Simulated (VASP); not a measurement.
VASP runs on ZrPt$_{3}$ (space group Pm-3m) share one base input (PBEsol GGA, plane waves, VASP's PBE PAW potentials (set 64)) and change the settings named in each case.

### INCAR
```
SYSTEM  =  ZrPt3
PREC  =  Accurate; ENCUT  =  300; LREAL  =  .False.
LASPH  =  .True.
EDIFF  =  1E-6; NELM  =  100; ALGO  =  Normal
LMAXMIX  =  6
ISMEAR  =  0; SIGMA  =  0.1
GGA  =  PS
ISIF  =  2
LWAVE  =  .False.; LCHARG  =  .False.
```

KPOINTS:
```
Automatic mesh
0
Gamma
11 11 11
0 0 0
```

**POSCAR**
```
ZrPt3
3.990
  1.0000000000   0.0000000000   0.0000000000
  0.0000000000   1.0000000000   0.0000000000
  0.0000000000   0.0000000000   1.0000000000
Zr Pt
1 3
Cart
  0.0000000000   0.0000000000   0.0000000000
  0.0000000000   0.5000000000   0.5000000000
  0.5000000000   0.0000000000   0.5000000000
  0.5000000000   0.5000000000   0.0000000000
```

POTCAR, in this order: Zr_sv Pt (PBE.64 set). Program: vasp_std.

```tsv
change	E(σ→0) (eV/atom)	pressure (GPa)	−TS (eV)
base run	-8.5534	0.51	-0.0015
GGA removed, POTCAR Zr_sv Pt (LDA.64 set)	-9.0255	-3.56	-0.0018
GGA_COMPAT = .FALSE., LNONCOLLINEAR = .TRUE., LSORBIT = .TRUE., MAGMOM = 0.0 0.0 0.0 0.0 0.0 0.0 0.0 0.0 0.0 0.0 0.0 0.0, program vasp_ncl	-8.8290	0.37	-0.0018
KPOINTS 1×1×1 Γ-centred mesh	-5.7687	44.01	-0.1543
```
 Energies of different potentials or functionals have different zeros.  Unless said otherwise, spin-orbit coupling is left out, though it shifts the bands of the heavy elements here. At 300 eV the pressure can carry a Pulay error.

Left out are runs that ran out of time, are held back, or changed the cell or the kind of run, fixed moments of cells without a moment, rows past the twelfth, gaps on odd meshes, pressures of charged cells and columns that move by less than the noise.

The structure comes from a measured ZrPt3 entry of the Crystallography Open Database, whose conditions weren't checked. The cell was not relaxed at this level.
